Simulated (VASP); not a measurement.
# A VASP study of MnO2 (Pyrolusite) (PBEsol + D3(BJ) + U): structure first, properties next, part 3 of 10

Aim: relax MnO2 (Pyrolusite) with PBEsol + D3(BJ) + U, compute its properties on that cell and hold them against experiment. The start is a cell from a database of measured crystal structures.

VASP 6.6.1, plane waves and PAW; the level of theory is named at each step.

So far, gap on the k-mesh (eV): step 3 (magnetic order: antiferromagnetic within the cell) 0.224.

**4. Magnetic order: antiferromagnetic, q = (0, 0, 1/2)**

Level of this step: PBEsol with D3(BJ), DFT+U (Mn d 5 eV), spin-polarised from an antiferromagnetic start; plane waves and PAW (Mn_pv, O) (VASP).

System of this step: MnO2 (Pyrolusite). Symmetry: P4_2/mnm, No. 136, tetragonal system. The conventional cell has a = 4.398 Å, b = 4.398 Å, c = 2.873 Å, α = 90.00°, β = 90.00°, γ = 90.00°. Mn has 6 O at 1.88 to 1.90 Å nearest. Nearest to O lie 3 Mn at 1.88 to 1.90 Å. Farther neighbours and most contacts between anions are not listed.

Next, a pattern with opposite moments, which needs a doubled cell; q is given in the reciprocal vectors of the primitive cell.

Input file INCAR:

```
SYSTEM = MnO2
PREC = Accurate
ENCUT = 520
EDIFF = 1E-06
NELM = 100
ISMEAR = 0
SIGMA = 0.05
LREAL = .FALSE.
ALGO = Normal
GGA = PS
IVDW = 12
NBANDS = 68
ISPIN = 2
MAGMOM = 4 -4 4 -4 0 0 0 0 0 0 0 0
LDAU = .TRUE.
LDAUTYPE = 2
LDAUL = 2 -1
LDAUU = 5 0
LDAUJ = 0 0
LDAUPRINT = 1
LASPH = .TRUE.
LMAXMIX = 4
LORBIT = 11
LWAVE = .FALSE.
LCHARG = .FALSE.
KPAR = 8
ISIF = 2
```

Input file POSCAR:

```
MnO2
1.0
    4.3983000000      0.0000000000      0.0000000000
    0.0000000000      4.3983000000      0.0000000000
    0.0000000000      0.0000000000      5.7460000000
Mn O
4 8
Direct
    0.0000000000      0.0000000000      0.0000000000
    0.0000000000      0.0000000000      0.5000000000
    0.5000000000      0.5000000000      0.2500000000
    0.5000000000      0.5000000000      0.7500000000
    0.3051500000      0.3051500000      0.0000000000
    0.3051500000      0.3051500000      0.5000000000
    0.1948500000      0.8051500000      0.2500000000
    0.1948500000      0.8051500000      0.7500000000
    0.6948500000      0.6948500000      0.0000000000
    0.6948500000      0.6948500000      0.5000000000
    0.8051500000      0.1948500000      0.2500000000
    0.8051500000      0.1948500000      0.7500000000
```

Input file KPOINTS:

```
Automatic mesh
0
Gamma
5 5 4
0 0 0
```

PAW data sets: Mn_pv and O (PBE family, release 64).

The run is started by

```sh
> mpirun -np 8 vasp_std
```

What it wrote:

```text
[banner, memory and clock lines left out]
running    8 mpi-ranks, on    1 nodes
 distrk:  each k-point on    1 cores,    8 groups
 distr:  one band on    1 cores,    1 groups

 POSCAR found type information on POSCAR MnO
 POSCAR found :  2 types and      12 ions
 [... a notice as in an earlier step ...]

 [... a notice as in an earlier step ...]

 LDA part: xc-table for (Slater+PW92), standard interpolation
 POSCAR, INCAR and KPOINTS ok, starting setup
 FFT: planning ... GRIDC
 FFT: planning ... GRID_SOFT
 FFT: planning ... GRID
 WAVECAR not read
 entering main loop
       N       E                     dE             d eps       ncg     rms          rms(c)
DAV:   1     0.144612762407E+04    0.14461E+04   -0.53178E+04  4984   0.179E+03
DAV:   2     0.713200151666E+02   -0.13748E+04   -0.12479E+04  5144   0.545E+02
DAV:   3    -0.105562810941E+03   -0.17688E+03   -0.16842E+03  5240   0.205E+02
DAV:   4    -0.112558516548E+03   -0.69957E+01   -0.69491E+01  5264   0.401E+01
DAV:   5    -0.112643496834E+03   -0.84980E-01   -0.84888E-01  5392   0.488E+00    0.638E+01
DAV:   6    -0.917331068583E+02    0.20910E+02   -0.14905E+02  5868   0.106E+02    0.543E+01
DAV:   7    -0.885763063527E+02    0.31568E+01   -0.64637E+01  5048   0.782E+01    0.269E+01
DAV:   8    -0.870377402493E+02    0.15386E+01   -0.75482E+00  5204   0.216E+01    0.122E+01
DAV:   9    -0.870056332566E+02    0.32107E-01   -0.13122E+00  5312   0.161E+01    0.679E+00
DAV:  10    -0.869142137460E+02    0.91420E-01   -0.84440E-01  5148   0.778E+00    0.187E+00
DAV:  11    -0.869166351961E+02   -0.24215E-02   -0.59938E-02  5284   0.195E+00    0.885E-01
DAV:  12    -0.869188209570E+02   -0.21858E-02   -0.11702E-02  5168   0.615E-01    0.552E-01
DAV:  13    -0.869190446434E+02   -0.22369E-03   -0.10872E-03  5160   0.278E-01    0.136E-01
DAV:  14    -0.869190788891E+02   -0.34246E-04   -0.48114E-04  5660   0.130E-01    0.986E-02
DAV:  15    -0.869190938272E+02   -0.14938E-04   -0.76877E-05  5148   0.696E-02    0.181E-02
DAV:  16    -0.869190938731E+02   -0.45900E-07   -0.11305E-05  5388   0.185E-02    0.157E-02
DAV:  17    -0.869190933024E+02    0.57074E-06   -0.38474E-06  4516   0.172E-02
   1 F= -.88449374E+02 E0= -.88449374E+02  d E =-.443782E-07  mag=     0.0000
```

Run time: 30 s. Hardware: 8 MPI ranks of Intel Xeon 6975P-C (Granite Rapids), shared host; peak memory 3.2 GiB.

From OUTCAR (step 4):

```text
  LATTYP: Found a simple tetragonal cell.
 ALAT       =     4.3983000000
 C/A-ratio  =     1.3064138417

 Found     18 irreducible k-points:

   k-points           NKPTS =     18   k-points in BZ     NKDIM =     18   number of bands    NBANDS=     68

   dimension x,y,z NGX =    36 NGY =   36 NGZ =   48
   dimension x,y,z NGXF=    72 NGYF=   72 NGZF=   96

   ENCUT  =  520.0 eV  38.22 Ry    6.18 a.u.   8.18  8.18 10.68*2*pi/ulx,y,z

   NELECT =     100.0000    total number of electrons

atom =   1  type =  1  l = 2

 onsite density matrix

spin component  1

  0.6255 -0.0000  0.2079 -0.0000 -0.0000
 -0.0000  0.7460 -0.0000  0.2214 -0.0000
  0.2079 -0.0000  0.8354  0.0000  0.0000
 -0.0000  0.2214  0.0000  0.7460 -0.0000
 -0.0000 -0.0000  0.0000 -0.0000  0.9705

spin component  2

  0.2417  0.0000 -0.1175  0.0000  0.0000
  0.0000  0.2233  0.0000 -0.1069  0.0000
 -0.1175  0.0000  0.1376  0.0000 -0.0000
  0.0000 -0.1069  0.0000  0.2233  0.0000
  0.0000  0.0000 -0.0000  0.0000  0.1159

 occupancies and eigenvectors

  o =  0.0611  v =  0.0000  0.0000  0.0000  0.0000  0.0000 -0.5454  0.0000 -0.8382  0.0000 -0.0000      0.0000  0.0000  0.0000  0.0000  0.0000  0.0000  0.0000  0.0000  0.0000  0.0000
  o =  0.1159  v =  0.0000  0.0000  0.0000  0.0000  0.0000 -0.0000 -0.0000 -0.0000  0.0000  1.0000      0.0000  0.0000  0.0000  0.0000  0.0000  0.0000  0.0000  0.0000  0.0000  0.0000
  o =  0.1164  v =  0.0000  0.0000  0.0000  0.0000  0.0000  0.0000 -0.7071 -0.0000 -0.7071 -0.0000      0.0000  0.0000  0.0000  0.0000  0.0000  0.0000  0.0000  0.0000  0.0000  0.0000
  o =  0.3182  v =  0.0000  0.0000  0.0000  0.0000  0.0000 -0.8382  0.0000  0.5454 -0.0000 -0.0000      0.0000  0.0000  0.0000  0.0000  0.0000  0.0000  0.0000  0.0000  0.0000  0.0000
  o =  0.3301  v =  0.0000  0.0000  0.0000  0.0000  0.0000  0.0000  0.7071 -0.0000 -0.7071  0.0000      0.0000  0.0000  0.0000  0.0000  0.0000  0.0000  0.0000  0.0000  0.0000  0.0000
  o =  0.4976  v =  0.8516  0.0000 -0.5241 -0.0000  0.0000  0.0000  0.0000  0.0000  0.0000  0.0000      0.0000  0.0000  0.0000  0.0000  0.0000  0.0000  0.0000  0.0000  0.0000  0.0000
  o =  0.5246  v = -0.0000  0.7071  0.0000 -0.7071  0.0000  0.0000  0.0000  0.0000  0.0000  0.0000      0.0000  0.0000  0.0000  0.0000  0.0000  0.0000  0.0000  0.0000  0.0000  0.0000
  o =  0.9633  v =  0.5241 -0.0000  0.8516 -0.0000 -0.0000  0.0000  0.0000  0.0000  0.0000  0.0000      0.0000  0.0000  0.0000  0.0000  0.0000  0.0000  0.0000  0.0000  0.0000  0.0000
  o =  0.9673  v = -0.0000 -0.7071 -0.0000 -0.7071  0.0000  0.0000  0.0000  0.0000  0.0000  0.0000      0.0000  0.0000  0.0000  0.0000  0.0000  0.0000  0.0000  0.0000  0.0000  0.0000
  o =  0.9705  v =  0.0000  0.0000  0.0000  0.0000  1.0000  0.0000  0.0000  0.0000  0.0000  0.0000      0.0000  0.0000  0.0000  0.0000  0.0000  0.0000  0.0000  0.0000  0.0000  0.0000

atom =   2  type =  1  l = 2

 onsite density matrix

spin component  1

  0.2417  0.0000 -0.1175 -0.0000  0.0000
  0.0000  0.2233  0.0000 -0.1069  0.0000
 -0.1175  0.0000  0.1376  0.0000 -0.0000
 -0.0000 -0.1069  0.0000  0.2233  0.0000
  0.0000  0.0000 -0.0000  0.0000  0.1159

spin component  2

  0.6255 -0.0000  0.2079 -0.0000  0.0000
 -0.0000  0.7460 -0.0000  0.2214 -0.0000
  0.2079 -0.0000  0.8354  0.0000 -0.0000
 -0.0000  0.2214  0.0000  0.7460 -0.0000
  0.0000 -0.0000 -0.0000 -0.0000  0.9705

 occupancies and eigenvectors

  o =  0.0611  v = -0.5454  0.0000 -0.8382 -0.0000 -0.0000  0.0000  0.0000  0.0000  0.0000  0.0000      0.0000  0.0000  0.0000  0.0000  0.0000  0.0000  0.0000  0.0000  0.0000  0.0000
  o =  0.1159  v = -0.0000 -0.0000 -0.0000 -0.0000  1.0000  0.0000  0.0000  0.0000  0.0000  0.0000      0.0000  0.0000  0.0000  0.0000  0.0000  0.0000  0.0000  0.0000  0.0000  0.0000
  o =  0.1164  v =  0.0000 -0.7071  0.0000 -0.7071 -0.0000  0.0000  0.0000  0.0000  0.0000  0.0000      0.0000  0.0000  0.0000  0.0000  0.0000  0.0000  0.0000  0.0000  0.0000  0.0000
  o =  0.3182  v = -0.8382  0.0000  0.5454  0.0000 -0.0000  0.0000  0.0000  0.0000  0.0000  0.0000      0.0000  0.0000  0.0000  0.0000  0.0000  0.0000  0.0000  0.0000  0.0000  0.0000
  o =  0.3301  v =  0.0000  0.7071  0.0000 -0.7071  0.0000  0.0000  0.0000  0.0000  0.0000  0.0000      0.0000  0.0000  0.0000  0.0000  0.0000  0.0000  0.0000  0.0000  0.0000  0.0000
  o =  0.4976  v =  0.0000  0.0000  0.0000  0.0000  0.0000 -0.8516  0.0000  0.5241 -0.0000  0.0000      0.0000  0.0000  0.0000  0.0000  0.0000  0.0000  0.0000  0.0000  0.0000  0.0000
  o =  0.5246  v =  0.0000  0.0000  0.0000  0.0000  0.0000  0.0000  0.7071 -0.0000 -0.7071 -0.0000      0.0000  0.0000  0.0000  0.0000  0.0000  0.0000  0.0000  0.0000  0.0000  0.0000
  o =  0.9633  v =  0.0000  0.0000  0.0000  0.0000  0.0000  0.5241  0.0000  0.8516 -0.0000  0.0000      0.0000  0.0000  0.0000  0.0000  0.0000  0.0000  0.0000  0.0000  0.0000  0.0000
  o =  0.9673  v =  0.0000  0.0000  0.0000  0.0000  0.0000  0.0000  0.7071  0.0000  0.7071 -0.0000      0.0000  0.0000  0.0000  0.0000  0.0000  0.0000  0.0000  0.0000  0.0000  0.0000
  o =  0.9705  v =  0.0000  0.0000  0.0000  0.0000  0.0000  0.0000  0.0000 -0.0000  0.0000  1.0000      0.0000  0.0000  0.0000  0.0000  0.0000  0.0000  0.0000  0.0000  0.0000  0.0000

atom =   3  type =  1  l = 2

 onsite density matrix

spin component  1

  0.6255 -0.0000 -0.2079  0.0000 -0.0000
[...]
o =  0.4976  v =  0.0000  0.0000  0.0000  0.0000  0.0000  0.8516  0.0000  0.5241 -0.0000 -0.0000      0.0000  0.0000  0.0000  0.0000  0.0000  0.0000  0.0000  0.0000  0.0000  0.0000
  o =  0.5246  v =  0.0000  0.0000  0.0000  0.0000  0.0000  0.0000 -0.7071 -0.0000 -0.7071 -0.0000      0.0000  0.0000  0.0000  0.0000  0.0000  0.0000  0.0000  0.0000  0.0000  0.0000
  o =  0.9633  v =  0.0000  0.0000  0.0000  0.0000  0.0000 -0.5241  0.0000  0.8516 -0.0000 -0.0000      0.0000  0.0000  0.0000  0.0000  0.0000  0.0000  0.0000  0.0000  0.0000  0.0000
  o =  0.9673  v =  0.0000  0.0000  0.0000  0.0000  0.0000  0.0000 -0.7071  0.0000  0.7071 -0.0000      0.0000  0.0000  0.0000  0.0000  0.0000  0.0000  0.0000  0.0000  0.0000  0.0000
  o =  0.9705  v =  0.0000  0.0000  0.0000  0.0000  0.0000 -0.0000 -0.0000  0.0000 -0.0000  1.0000      0.0000  0.0000  0.0000  0.0000  0.0000  0.0000  0.0000  0.0000  0.0000  0.0000

 E-fermi :   5.2049

 spin component 1
 k-point     1 :       0.0000    0.0000    0.0000
  band No.  band energies     occupation
    ...
     46       3.6054      1.00000
     47       3.7488      1.00000
     48       4.3859      1.00000
     49       4.3859      1.00000
     50       5.0512      0.99999
     51       5.3587      0.00001
     52       6.2245      0.00000
     53       7.0217      0.00000
     54       7.0217      0.00000
     55       7.5353      0.00000
    ...

 k-point     2 :       0.2000    0.0000    0.0000
  band No.  band energies     occupation
    ...
     46       3.6367      1.00000
     47       3.9352      1.00000
     48       3.9445      1.00000
     49       3.9933      1.00000
     50       4.8591      1.00000
     51       5.7827      0.00000
     52       6.1277      0.00000
     53       6.9881      0.00000
     54       7.0876      0.00000
     55       7.7518      0.00000
    ...

 k-point     3 :       0.4000    0.0000    0.0000
  band No.  band energies     occupation
    ...
     46       3.6837      1.00000
     47       3.8155      1.00000
     48       3.8687      1.00000
     49       4.0237      1.00000
     50       4.3887      1.00000
     51       5.8778      0.00000
     52       5.9355      0.00000
     53       7.2472      0.00000
     54       7.3064      0.00000
     55       7.7259      0.00000
    ...

 k-point     4 :       0.2000    0.2000    0.0000
  band No.  band energies     occupation
    ...
     46       3.5964      1.00000
     47       3.8252      1.00000
     48       3.9317      1.00000
     49       4.3296      1.00000
     50       4.7062      1.00000
     51       5.7451      0.00000
     52       6.0735      0.00000
     53       6.9826      0.00000
     54       7.2802      0.00000
     55       7.7971      0.00000
    ...

 Edisp (eV)   -1.53028

  Total      -0.12517    -0.12517     2.66360     0.00000     0.00000     0.00000
  in kB      -1.80422    -1.80422    38.39230     0.00000     0.00000     0.00000
  external pressure =       11.59 kB  Pullay stress =        0.00 kB

  energy-cutoff  :      520.00
  volume of cell :      111.16
      direct lattice vectors                 reciprocal lattice vectors
     4.398300000  0.000000000  0.000000000     0.227360571  0.000000000  0.000000000
     0.000000000  4.398300000  0.000000000     0.000000000  0.227360571  0.000000000
     0.000000000  0.000000000  5.746000000     0.000000000  0.000000000  0.174034111

 POSITION                                       TOTAL-FORCE (eV/Angst)
 -----------------------------------------------------------------------------------
      0.00000      0.00000      0.00000         0.000000     -0.000000      0.013883
      0.00000      0.00000      2.87300         0.000000     -0.000000      0.013883
      2.19915      2.19915      1.43650         0.000000     -0.000000     -0.013883
      2.19915      2.19915      4.30950         0.000000     -0.000000     -0.013883
      1.34214      1.34214      0.00000        -0.012940     -0.012940     -0.030625
      1.34214      1.34214      2.87300        -0.012940     -0.012940     -0.030625
      0.85701      3.54129      1.43650         0.012940     -0.012940      0.030625
      0.85701      3.54129      4.30950         0.012940     -0.012940      0.030625
      3.05616      3.05616      0.00000         0.012940      0.012940     -0.030625
      3.05616      3.05616      2.87300         0.012940      0.012940     -0.030625
      3.54129      0.85701      1.43650        -0.012940      0.012940      0.030625
      3.54129      0.85701      4.30950        -0.012940      0.012940      0.030625
 -----------------------------------------------------------------------------------
    total drift:                                0.000000      0.000000      0.000000

  FREE ENERGIE OF THE ION-ELECTRON SYSTEM (eV)
  ---------------------------------------------------
  free  energy   TOTEN  =       -88.4493742145 eV

  energy  without entropy=      -88.4493741701  energy(sigma->0) =      -88.44937419

 total charge
# of ion       s       p       d       tot
------------------------------------------
    1        0.367   6.491   4.831  11.689
    2        0.367   6.491   4.831  11.689
    3        0.367   6.491   4.831  11.689
    4        0.367   6.491   4.831  11.689
    5        1.562   3.469   0.000   5.031
    6        1.562   3.469   0.000   5.031
    7        1.562   3.469   0.000   5.031
    8        1.562   3.469   0.000   5.031
    9        1.562   3.469   0.000   5.031
   10        1.562   3.469   0.000   5.031
   11        1.562   3.469   0.000   5.031
   12        1.562   3.469   0.000   5.031
--------------------------------------------------
tot         13.959  53.721  19.325  87.005

 magnetization (x)
# of ion       s       p       d       tot
------------------------------------------
    1        0.011   0.028   2.979   3.018
    2       -0.011  -0.028  -2.979  -3.018
    3        0.011   0.028   2.979   3.018
    4       -0.011  -0.028  -2.979  -3.018
    5       -0.002  -0.017   0.000  -0.019
    6        0.002   0.017   0.000   0.019
    7       -0.002  -0.017   0.000  -0.019
    8        0.002   0.017   0.000   0.019
    9       -0.002  -0.017   0.000  -0.019
   10        0.002   0.017   0.000   0.019
   11       -0.002  -0.017   0.000  -0.019
   12        0.002   0.017   0.000   0.019
--------------------------------------------------
tot          0.000   0.000  -0.000  -0.000

[... 2 parts as in an earlier step ...]

[... 6 further parts left out ...]
```

This step gave:

```
SCF cycles                     : 17
electrons                      : 100
bands                          : 68
irreducible k-points           : 18
symmetry operations            : 8
free energy (TOTEN)            : -88.4494 eV
Fermi energy                   : 5.205 eV
pressure                       : 1.159 GPa
gap on the k-mesh              : 0.3075 eV
least direct gap on the k-mesh : 0.3075 eV
```

Spin moment in the PAW sphere by atom:

```csv
atom,spin moment in the PAW sphere (μB)
Mn1,3.02
Mn2,-3.02
Mn3,3.02
Mn4,-3.02
O5,-0.02
O6,0.02
O7,-0.02
O8,0.02
O9,-0.02
O10,0.02
O11,-0.02
O12,0.02
```

The energy lies -1.3 meV an atom from the first pattern. The run ends antiferromagnetic with a largest moment of 3.02 μB, and the mesh shows a gap of 0.31 eV.

(Continued in part 4 of 10.)

[Lines on the potential files, build, host, timing and source positions are cut from VASP's logs without a mark.]

[Logs are printed without paths, hosts, clocks, repeated set-up lines and the standing remarks that a program may print on its own settings, such as how far it seeks lower states.]

[Hosts, paths, dates, database ids (printed as entryN), source tags and the programs' standing remarks are cut or masked in the printed files.]

[A measured line is paired with the nearest computed mode of its activity, which favours agreement.]

[In band tables of VASP the shares of atoms and orbitals are scaled to a sum of 1 inside the atoms' spheres.]
